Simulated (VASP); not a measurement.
RuSN, 3 atoms in the cell. Symmetry: P3m1, No. 156, trigonal system. The conventional cell has a = 3.118 Å, b = 3.118 Å, c = 4.742 Å, α = 90.00°, β = 90.00°, γ = 120.00°. Ru (site symmetry 3m) is surrounded by 3 N at 2.05 Å. Around S (site symmetry 3m) lie 3 N at 2.19 Å. N (site symmetry 3m) has 3 Ru at 2.05 Å and 3 S at 2.19 Å as nearest neighbours. The cell was built by a generator and needn't be a form met in nature.

| Property | Result |
| --- | --- |
| Program | VASP 6.6.1 |
| Task | single point |
| Functional | PBE |
| Potentials or basis | VASP PAW PBE potentials, release 64 (Ru_pv, S, N) |
| Cutoff | 520 eV |
| k mesh | 10 × 10 × 6 |
| Occupations | fermi-dirac, width 0.05 eV |
| Spin | no spin polarisation |
| Further INCAR settings | ALGO = Normal; EDIFF = 1e-07; NBANDS = 20 |

Potentials or basis: VASP PAW PBE potentials, release 64 (Ru_pv, S, N).

Command:

```sh
$ cat potpaw_PBE.64/Ru_pv/POTCAR potpaw_PBE.64/S/POTCAR potpaw_PBE.64/N/POTCAR > POTCAR
$ mpirun -np 1 vasp_std > vasp.out
```

Hardware: 1 thread of Intel(R) Xeon(R) Platinum 8259CL CPU @ 2.50GHz (Skylake/Cascade Lake), with other jobs on the host.

Problem. How long does it take, and how much memory?

Solution. It took 45 s on 1 thread of Intel(R) Xeon(R) Platinum 8259CL CPU @ 2.50GHz (Skylake/Cascade Lake) (shared host), peak memory 0.19 GiB. Counts: scf iterations 17, k points 72.
